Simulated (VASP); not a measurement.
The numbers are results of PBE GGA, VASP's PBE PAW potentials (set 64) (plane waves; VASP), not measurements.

VASP ran on this input.

**INCAR**
```
ALGO=Normal
DIPOL=0.5 0.5 0.5
EDIFF=1E-5
EDIFFG=-0.03
ENCUT=400
GGA=PE
IBRION=2
IDIPOL=3
ISIF=2
ISMEAR=0
LASPH=T
LCHARG=F
LDIPOL=T
LMAXMIX=4
LREAL=F
LWAVE=T
NELM=100
NELMIN=4
NSW=50
PREC=Normal
SIGMA=0.05
SYSTEM=CdTe(110) slab
```

### POSCAR
```
CdTe(110) slab
1
    6.6249462673    -0.0000000000    -0.0000000000
   -0.0000000000     4.6845444898     0.0000000000
    0.0000000000     0.0000000000    24.7046127464
Cd Te
4 4
Direct
  0.0000000000   0.0000000000   0.6422170000
  0.5000000000   0.5000000000   0.5474060000
  0.0000000000   0.0000000000   0.4525940000
  0.5000000000   0.5000000000   0.3577830000
  0.2500000000   0.0000000000   0.5474060000
  0.7500000000   0.5000000000   0.6422170000
  0.2500000000   0.0000000000   0.3577830000
  0.7500000000   0.5000000000   0.4525940000
```

**KPOINTS**
```
kpoints
0
gamma
3 4 1
```

POTCAR, in this order: Cd Te (PBE.64 set). Program: vasp_std.

What VASP printed:

**OSZICAR**
```
...
DAV:   6    -0.183631709274E+02   -0.20289E-03   -0.28786E-03   564   0.330E-01    0.166E-01
DAV:   7    -0.183633580449E+02   -0.18712E-03   -0.17010E-04   539   0.686E-02    0.917E-02
DAV:   8    -0.183634587893E+02   -0.10074E-03   -0.21551E-05   390   0.216E-02    0.352E-02
DAV:   9    -0.183635270118E+02   -0.68223E-04   -0.21646E-05   392   0.194E-02    0.115E-02
DAV:  10    -0.183635405297E+02   -0.13518E-04   -0.22070E-06   353   0.835E-03    0.524E-03
DAV:  11    -0.183635612899E+02   -0.20760E-04   -0.20619E-06   341   0.462E-03    0.342E-03
DAV:  12    -0.183635755946E+02   -0.14305E-04   -0.12885E-06   349   0.296E-03    0.205E-03
DAV:  13    -0.183635822702E+02   -0.66756E-05   -0.34414E-07   335   0.163E-03
   7 F= -.18363582E+02 E0= -.18363582E+02  d E =-.325902E+00
       N       E                     dE             d eps       ncg     rms          rms(c)
DAV:   1    -0.183691150142E+02   -0.55394E-02   -0.25371E+01   516   0.229E+01    0.156E+00
DAV:   2    -0.183973619839E+02   -0.28247E-01   -0.34607E-01   554   0.261E+00    0.408E-01
DAV:   3    -0.183968395783E+02    0.52241E-03   -0.76264E-03   642   0.449E-01    0.328E-01
DAV:   4    -0.183965659727E+02    0.27361E-03   -0.77697E-04   626   0.169E-01    0.146E-01
DAV:   5    -0.183964780415E+02    0.87931E-04   -0.29856E-04   575   0.117E-01    0.308E-02
DAV:   6    -0.183964893445E+02   -0.11303E-04   -0.10677E-04   597   0.542E-02    0.246E-02
DAV:   7    -0.183964916918E+02   -0.23472E-05   -0.70779E-06   291   0.100E-02
   8 F= -.18396492E+02 E0= -.18396492E+02  d E =-.329094E-01
       N       E                     dE             d eps       ncg     rms          rms(c)
DAV:   1    -0.183964992769E+02   -0.99323E-05   -0.83965E-03   525   0.412E-01    0.259E-02
DAV:   2    -0.183965110095E+02   -0.11733E-04   -0.10757E-04   548   0.446E-02    0.915E-03
DAV:   3    -0.183965126914E+02   -0.16819E-05   -0.20439E-06   276   0.783E-03    0.627E-03
DAV:   4    -0.183965161386E+02   -0.34472E-05   -0.10431E-06   303   0.576E-03
   9 F= -.18396516E+02 E0= -.18396516E+02  d E =-.329339E-01
       N       E                     dE             d eps       ncg     rms          rms(c)
DAV:   1    -0.183971930354E+02   -0.68034E-03   -0.18889E+01   516   0.193E+01    0.619E-01
DAV:   2    -0.184090664969E+02   -0.11873E-01   -0.13228E-01   573   0.177E+00    0.222E-01
DAV:   3    -0.184089484242E+02    0.11807E-03   -0.20849E-03   621   0.238E-01    0.177E-01
DAV:   4    -0.184088634459E+02    0.84978E-04   -0.18224E-04   578   0.700E-02    0.989E-02
DAV:   5    -0.184088495498E+02    0.13896E-04   -0.22344E-04   594   0.662E-02    0.205E-02
DAV:   6    -0.184088514402E+02   -0.18904E-05   -0.18452E-05   367   0.194E-02
  10 F= -.18408851E+02 E0= -.18408851E+02  d E =-.123353E-01
       N       E                     dE             d eps       ncg     rms          rms(c)
DAV:   1    -0.184001772786E+02    0.86723E-02   -0.21358E+01   516   0.206E+01    0.671E-01
DAV:   2    -0.184136193426E+02   -0.13442E-01   -0.14993E-01   573   0.189E+00    0.233E-01
DAV:   3    -0.184134864981E+02    0.13284E-03   -0.23591E-03   618   0.254E-01    0.188E-01
DAV:   4    -0.184133922960E+02    0.94202E-04   -0.20259E-04   578   0.722E-02    0.104E-01
DAV:   5    -0.184133750635E+02    0.17233E-04   -0.24723E-04   594   0.703E-02    0.210E-02
DAV:   6    -0.184133769892E+02   -0.19257E-05   -0.20957E-05   407   0.206E-02
  11 F= -.18413377E+02 E0= -.18413377E+02  d E =-.168609E-01
       N       E                     dE             d eps       ncg     rms          rms(c)
DAV:   1    -0.184068812234E+02    0.64938E-02   -0.24323E+01   516   0.224E+01    0.705E-01
DAV:   2    -0.184226423475E+02   -0.15761E-01   -0.17592E-01   562   0.208E+00    0.257E-01
DAV:   3    -0.184224914478E+02    0.15090E-03   -0.26418E-03   613   0.274E-01    0.208E-01
DAV:   4    -0.184223766661E+02    0.11478E-03   -0.17163E-04   591   0.685E-02    0.129E-01
DAV:   5    -0.184223281934E+02    0.48473E-04   -0.32288E-04   591   0.808E-02    0.230E-02
DAV:   6    -0.184223341554E+02   -0.59620E-05   -0.26859E-05   440   0.235E-02
  12 F= -.18422334E+02 E0= -.18422334E+02  d E =-.895717E-02
       N       E                     dE             d eps       ncg     rms          rms(c)
DAV:   1    -0.184159891125E+02    0.63391E-02   -0.12199E+01   516   0.159E+01    0.495E-01
DAV:   2    -0.184238059846E+02   -0.78169E-02   -0.87521E-02   562   0.144E+00    0.179E-01
DAV:   3    -0.184237283518E+02    0.77633E-04   -0.13178E-03   613   0.190E-01    0.147E-01
DAV:   4    -0.184236705791E+02    0.57773E-04   -0.96941E-05   586   0.524E-02    0.870E-02
DAV:   5    -0.184236563977E+02    0.14181E-04   -0.15373E-04   594   0.558E-02    0.152E-02
DAV:   6    -0.184236626126E+02   -0.62149E-05   -0.12247E-05   307   0.167E-02
  13 F= -.18423663E+02 E0= -.18423663E+02  d E =-.102856E-01
       N       E                     dE             d eps       ncg     rms          rms(c)
DAV:   1    -0.184177427233E+02    0.59137E-02   -0.14259E+01   516   0.171E+01    0.678E-01
DAV:   2    -0.184271722861E+02   -0.94296E-02   -0.10476E-01   552   0.157E+00    0.211E-01
DAV:   3    -0.184271428034E+02    0.29483E-04   -0.15028E-03   613   0.206E-01    0.167E-01
DAV:   4    -0.184271017354E+02    0.41068E-04   -0.22469E-04   548   0.685E-02    0.674E-02
DAV:   5    -0.184271174399E+02   -0.15704E-04   -0.52622E-05   530   0.304E-02    0.115E-02
DAV:   6    -0.184271211090E+02   -0.36692E-05   -0.52733E-06   297   0.981E-03
  14 F= -.18427121E+02 E0= -.18427121E+02  d E =-.345850E-02
       N       E                     dE             d eps       ncg     rms          rms(c)
DAV:   1    -0.184269034143E+02    0.21403E-03   -0.45249E-01   516   0.305E+00    0.118E-01
DAV:   2    -0.184272006763E+02   -0.29726E-03   -0.32960E-03   552   0.273E-01    0.387E-02
DAV:   3    -0.184272007695E+02   -0.93199E-07   -0.47660E-05   613   0.356E-02    0.305E-02
DAV:   4    -0.184272017041E+02   -0.93464E-06   -0.83925E-06   302   0.138E-02
  15 F= -.18427202E+02 E0= -.18427202E+02  d E =-.353909E-02
       N       E                     dE             d eps       ncg     rms          rms(c)
DAV:   1    -0.184247638444E+02    0.24369E-02   -0.67860E+00   516   0.117E+01    0.369E-01
DAV:   2    -0.184284235372E+02   -0.36597E-02   -0.41026E-02   586   0.100E+00    0.118E-01
DAV:   3    -0.184283976573E+02    0.25880E-04   -0.58521E-04   594   0.128E-01    0.873E-02
DAV:   4    -0.184283772163E+02    0.20441E-04   -0.84619E-05   586   0.480E-02    0.315E-02
DAV:   5    -0.184283790847E+02   -0.18684E-05   -0.18508E-05   356   0.232E-02
  16 F= -.18428379E+02 E0= -.18428379E+02  d E =-.117738E-02
       N       E                     dE             d eps       ncg     rms          rms(c)
DAV:   1    -0.184283770360E+02    0.18030E-06   -0.38446E-02   516   0.881E-01    0.274E-02
DAV:   2    -0.184283985898E+02   -0.21554E-04   -0.22673E-04   564   0.742E-02    0.986E-03
DAV:   3    -0.184283988173E+02   -0.22750E-06   -0.31358E-06   267   0.984E-03    0.683E-03
DAV:   4    -0.184283996872E+02   -0.86995E-06   -0.17180E-06   279   0.696E-03
  17 F= -.18428400E+02 E0= -.18428400E+02  d E =-.119798E-02
       N       E                     dE             d eps       ncg     rms          rms(c)
DAV:   1    -0.184275926913E+02    0.80613E-03   -0.26633E+00   516   0.744E+00    0.233E-01
DAV:   2    -0.184293946029E+02   -0.18019E-02   -0.19863E-02   581   0.676E-01    0.975E-02
DAV:   3    -0.184293698010E+02    0.24802E-04   -0.29643E-04   624   0.882E-02    0.796E-02
DAV:   4    -0.184293550112E+02    0.14790E-04   -0.34349E-05   399   0.263E-02    0.410E-02
DAV:   5    -0.184293531963E+02    0.18149E-05   -0.29202E-05   384   0.255E-02
  18 F= -.18429353E+02 E0= -.18429353E+02  d E =-.953509E-03
```

### OUTCAR
```
------------------------ aborting loop because EDIFF is reached ----------------------------------------
  FORCE on cell =-STRESS in cart. coord.  units (eV):
  Direction    XX          YY          ZZ          XY          YZ          ZX
  --------------------------------------------------------------------------------------
  Total       -1.0193613     -1.7496107     -0.3760293      0.0000000      0.0000000      0.0000000
  in kB       -2.1301538     -3.6561518     -0.7857864      0.0000000      0.0000000      0.0000000
  external PRESSURE =      -2.1906973 kB  Pullay stress =       0.0000000 kB
  volume of cell :      766.70
      direct lattice vectors                 reciprocal lattice vectors
     6.624946267  0.000000000  0.000000000     0.150944620  0.000000000  0.000000000
     0.000000000  4.684544490  0.000000000     0.000000000  0.213467927  0.000000000
     0.000000000  0.000000000 24.704612746     0.000000000  0.000000000  0.040478271
 POSITION                                       TOTAL-FORCE (eV/Angst)
 -----------------------------------------------------------------------------------
      6.29691      0.00000     15.24750        -0.015988      0.000000      0.005606
      3.47532      2.34227     13.69683        -0.000004      0.000000      0.018171
      0.16284      0.00000     11.00779        -0.000004      0.000000     -0.018171
      2.98444      2.34227      9.45711        -0.015988      0.000000     -0.005606
      1.80376      0.00000     13.42394         0.012092      0.000000     -0.012468
      4.98638      2.34227     16.09039         0.003900      0.000000      0.010203
      1.67391      0.00000      8.61422         0.003900      0.000000     -0.010203
      5.11623      2.34227     11.28067         0.012092      0.000000      0.012468
 -----------------------------------------------------------------------------------
    total drift:                                0.011552      0.000000     -0.000017
  FREE ENERGIE OF THE ION-ELECTRON SYSTEM (eV)
  ---------------------------------------------------
  free  energy   TOTEN  =       -18.4293531963 eV

  energy  without entropy=      -18.4293531963  energy(sigma->0) =      -18.42935320

 reached required accuracy - stopping structural energy minimisation
```
(Selected blocks of OUTCAR.)

**CONTCAR**
```
CdTe(110) slab
   1.00000000000000
     6.6249462673000004    0.0000000000000000    0.0000000000000000
     0.0000000000000000    4.6845444898000004    0.0000000000000000
     0.0000000000000000    0.0000000000000000   24.7046127463999987
  Cd              Te
     4     4
Direct
     0.9504845991446391    0.0000000000000000    0.6171925789860448
     0.5245801397549280    0.5000000000000000    0.5544238911105265
     0.0245801397549281    0.0000000000000000    0.4455761088894735
     0.4504845991446388    0.5000000000000000    0.3828074210139550
     0.2722672959953212    0.0000000000000000    0.5433778674340516
     0.7526679651051119    0.5000000000000000    0.6513112916060835
     0.2526679651051119    0.0000000000000000    0.3486887083939164
     0.7722672959953212    0.5000000000000000    0.4566221325659487
```

The cell is a thin slab with vacuum, built from CdTe (zinc blende): (110) face.
